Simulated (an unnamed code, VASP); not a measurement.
**BaP₄Pd₂ (I4/mmm, 7 atoms in the cell) computed with different codes at matched settings**

Self-consistent single point.

```
Ba(P2Pd)2
1.0
   -3.42191     3.42191     2.98690
    3.42191    -3.42191     2.98690
    3.42191     3.42191    -2.98690
Ba P Pd
1 4 2
Direct
  0.00000   0.00000   0.00000
  0.27381   0.50000   0.77381
  0.72619   0.50000   0.22619
  0.50000   0.72619   0.22619
  0.50000   0.27381   0.77381
  0.75000   0.25000   0.50000
  0.25000   0.75000   0.50000
```

Shared settings, as the unnamed code writes them: kpoints.mp_grid.grid = 6 6 6; magnetization.spin_orbit = true; scf.occupations.method = fermi_dirac; scf.occupations.width = 0.136 eV. Potentials and cutoffs stand in the table.

```json
[
 {"code": "VASP", "model": "LDA (PZ), spin-orbit coupling, VASP's LDA PAW potentials (set 64)", "pressure (GPa)": "-4.57", "largest force (eV/Å)": "0.396", "cutoff": "300 eV"},
 {"code": "unnamed code", "model": "LDA (PW92) with spin-orbit coupling, PAW files made with PBE", "pressure (GPa)": "-4.84", "largest force (eV/Å)": "0.435", "cutoff": "default"}
]
```

The unnamed code's pressure is given at a fixed set of plane waves, as the other plane-wave codes print theirs; with its correction for the finite basis it is -4.81 GPa. The same LDA comes in different parametrisations, which differ slightly.

VASP's run is marked for a possible Pulay error in its stress at this cutoff; no cutoff test was made.

The starting cell comes from a database of computed structures (which also holds hypothetical and non-ambient phases and stackings), without a prior relaxation at this level.

Keys are those of the unnamed code.
